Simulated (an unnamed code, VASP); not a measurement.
# Hf23Mo12S24O46 (amorphous HfO2 against MoS2, 9.0 A) in two plane-wave programs, part 2 of 2

Wanted: the spread between two codes on one cell, functional and k mesh. Of the first pair: The structure shown is the start of the unnamed-code relaxation below; VASP solves that cell, so the two are compared at the walk's first step.

VASP 6.6.1 and the unnamed code.

So far. Step 3 (VASP: single point, PBE with D3(BJ), start cell, pair 1): The run ends at a pressure of -3.12 GPa, with forces up to 0.66 eV/Å.

### Step 6. VASP: single point, PBE with D3(BJ), cell relaxed in part, pair 2

Level of this step: PBE with D3(BJ), no spin polarisation; plane waves and PAW (Mo_sv, S, Hf_pv, O) (VASP).

The same cell, functional, mesh and smearing now go to VASP, with its own data sets.

INCAR reads:

```
SYSTEM = Hf23Mo12S24O46
PREC = Accurate
ENCUT = 600
EDIFF = 1E-06
NELM = 120
ISMEAR = -1
SIGMA = 0.025
LREAL = Auto
ALGO = Normal
GGA = PE
IVDW = 12
NBANDS = 488
LASPH = .TRUE.
LORBIT = 11
LWAVE = .FALSE.
LCHARG = .FALSE.
ISIF = 2
GGA_COMPAT = .FALSE.
EFERMI = MIDGAP
NCORE = 2
```

POSCAR reads:

```
Hf23Mo12S24O46
1.0
    9.5400000000      0.0000000000      0.0000000000
    0.0000000000     11.0158400000      0.0000000000
    0.0000000000      0.0000000000     15.7413890000
Mo S Hf O
12 24 23 46
Direct
    0.0320100000      0.9760300000      0.1505500000
    0.1994100000      0.2268900000      0.1464300000
    0.0320700000      0.4768600000      0.1448800000
    0.1993800000      0.7253300000      0.1503700000
    0.3645700000      0.9760300000      0.1524200000
    0.5339600000      0.2253400000      0.1505200000
    0.3667800000      0.4760100000      0.1491700000
    0.5332000000      0.7258800000      0.1515200000
    0.6983800000      0.9752300000      0.1500300000
    0.8656900000      0.2242400000      0.1471100000
    0.7011900000      0.4752300000      0.1470800000
    0.8646300000      0.7256400000      0.1473600000
    0.1966300000      0.0645400000      0.2480900000
    0.1995300000      0.0575300000      0.0516000000
    0.0312300000      0.3109600000      0.2431700000
    0.0309000000      0.3065800000      0.0466900000
    0.1971000000      0.5564300000      0.2473500000
    0.2018200000      0.5604800000      0.0492800000
    0.0290900000      0.8061600000      0.2478100000
    0.0339900000      0.8096900000      0.0503300000
    0.5334200000      0.0587500000      0.2505600000
    0.5294400000      0.0576900000      0.0528100000
    0.3645200000      0.3079700000      0.2465700000
    0.3715500000      0.3095000000      0.0505300000
    0.5358300000      0.5554300000      0.2482200000
    0.5331000000      0.5605800000      0.0504900000
    0.3653400000      0.8075900000      0.2507400000
    0.3668100000      0.8089100000      0.0531300000
    0.8649600000      0.0590700000      0.2482100000
    0.8653400000      0.0555700000      0.0502200000
[... 69 atom lines left out ...]
    0.9914700000      0.5573000000      0.6787600000
    0.1936000000      0.0165500000      0.7110100000
    0.7961700000      0.6394300000      0.7968500000
    0.9447100000      0.4225100000      0.8551500000
    0.1113900000      0.7725000000      0.6823700000
    0.2402200000      0.7583500000      0.5370600000
```

KPOINTS reads:

```
Automatic mesh
0
Gamma
1 1 1
0 0 0
```

Potentials, in the order of the species: Mo_sv, S, Hf_pv and O (PBE family, release 64).

On the command line:

```bash
$ mpirun -np 8 vasp_gam
```

What it wrote:

```text
[... set-up lines as in an earlier step ...]
 entering main loop
       N       E                     dE             d eps       ncg     rms          rms(c)
DAV:   1     0.961781082991E+04    0.96178E+04   -0.55571E+05  1024   0.192E+03
DAV:   2    -0.162648757598E+03   -0.97805E+04   -0.94326E+04  1160   0.502E+02
DAV:   3    -0.106751670401E+04   -0.90487E+03   -0.89527E+03  1176   0.132E+02
DAV:   4    -0.109550494984E+04   -0.27988E+02   -0.27803E+02  1144   0.234E+01
[...]
DAV:  21    -0.943339239350E+03   -0.49565E-05   -0.74823E-06   920   0.530E-03    0.120E-02
DAV:  22    -0.943339240978E+03   -0.16272E-05   -0.31120E-06   896   0.413E-03    0.502E-03
DAV:  23    -0.943339241011E+03   -0.33120E-07   -0.54190E-07   648   0.198E-03
   1 F= -.97060487E+03 E0= -.97060487E+03  d E =-.299892E-12
```

From OUTCAR (step 6):

```text
  FREE ENERGIE OF THE ION-ELECTRON SYSTEM (eV)
  ---------------------------------------------------
  free  energy   TOTEN  =      -970.6048716574 eV

  energy  without entropy=     -970.6048716574  energy(sigma->0) =     -970.60487166
```

The run ends at a pressure of -3.29 GPa, with forces up to 0.17 eV/Å.

### Step 7. Side by side

What differs besides the data sets and the points named for the pairs above, as far as they apply: the data sets hold 1186 valence electrons in the unnamed code (on its default PAW (the set named soft_2) files) and 818 in VASP; the cutoff is 420 eV in the unnamed code and 600 eV in VASP (PREC = Accurate, projectors in real space). Total energies have different zeros and are not compared.

Compared:

| quantity | unnamed code | VASP | difference |
| --- | --- | --- | --- |
| pressure (GPa) | -1.85 | -3.29 | +1.43 |
| gap on the k mesh (eV) | 1.502 | 1.516 | -0.013 |

Forces on 7 of the 105 atoms, those with the largest forces and the largest differences (eV/Å; atoms numbered as in POSCAR):

| atom | unnamed code x, y, z | VASP x, y, z |
| --- | --- | --- |
| O60 | 0.000, 0.001, -0.003 | -0.069, 0.043, 0.146 |
| O61 | -0.002, -0.001, -0.004 | -0.158, -0.023, -0.017 |
| O72 | 0.001, 0.000, -0.001 | 0.018, -0.021, -0.168 |
| O77 | 0.000, 0.001, -0.003 | -0.055, -0.006, -0.156 |
| O91 | 0.003, 0.001, -0.002 | -0.087, -0.082, 0.106 |
| O93 | -0.004, 0.001, -0.001 | -0.018, -0.043, -0.163 |
| O99 | 0.001, 0.005, -0.001 | 0.132, -0.050, -0.075 |

The forces differ by 51 meV/Å r.m.s., where the r.m.s. force is 0.002 eV/Å in the unnamed code and 0.051 eV/Å in VASP: the atoms lie near their places of rest in the unnamed code, so a percentage would say little (all taken over all components). A gap on the mesh is an upper bound, since the band edges may lie between its points; neither run holds spin-orbit coupling, which can move the band edges of a compound of Hf.

### Step 8. Results

```json
{"r.m.s. force difference (single point, PBE with D3(BJ), start cell, pair 1)": "50 meV/Å", "r.m.s. force difference (single point, PBE with D3(BJ), cell relaxed in part, pair 2)": "51 meV/Å", "difference in pressure (single point, PBE with D3(BJ), cell relaxed in part, pair 2)": "1.4 GPa"}
```

In words: The r.m.s. force difference is 51 meV/Å (single point, PBE with D3(BJ), cell relaxed in part, pair 2), beyond the 12 meV/Å picked in this series as the mark of a large difference. The data sets hold unlike numbers of valence electrons (1186 in the unnamed code and 818 in VASP), so part of the differences may come from the potentials. What causes the difference of the single point, PBE with D3(BJ), start cell, pair 1 pair stays open here. By the marks of this series, far apart in the single point, PBE with D3(BJ), cell relaxed in part, pair 2 pair: the r.m.s. force difference, 51 meV/Å and the difference in pressure, 1.4 GPa. What causes the difference of the single point, PBE with D3(BJ), cell relaxed in part, pair 2 pair stays open here. How closely two codes agree says nothing of how well the functional describes the real material.

[Lines on the potential files, build, host, timing and source positions are cut from VASP's logs without a mark.]

[Logs are printed without paths, hosts, clocks, repeated set-up lines and the standing remarks that a program may print on its own settings, such as how far it seeks lower states.]

[Hosts, paths, dates, database ids (printed as entryN), source tags and the programs' standing remarks are cut or masked in the printed files.]

[VASP runs that did not converge can be left out without a line of their own.]
